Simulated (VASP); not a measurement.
Relaxed, unreconstructed slabs of HfO2 (fluorite). Level of theory: PBE GGA, VASP's PBE PAW potentials (set 64) (plane waves; VASP 6.6.1).

Slab and bulk use different k-meshes, so the surface energy is good to a few per cent at best.

**Question.** Order the faces (110) [18 atoms], (111) [15 atoms] by surface energy, lowest first.

**Answer.** (111) [15 atoms] (0.87 J/m²), (110) [18 atoms] (1.27 J/m²)

The cell is a thin slab with vacuum, built from HfO2 (fluorite, the high-temperature cubic form, which is unstable at 0 K; the monoclinic form is the stable one).
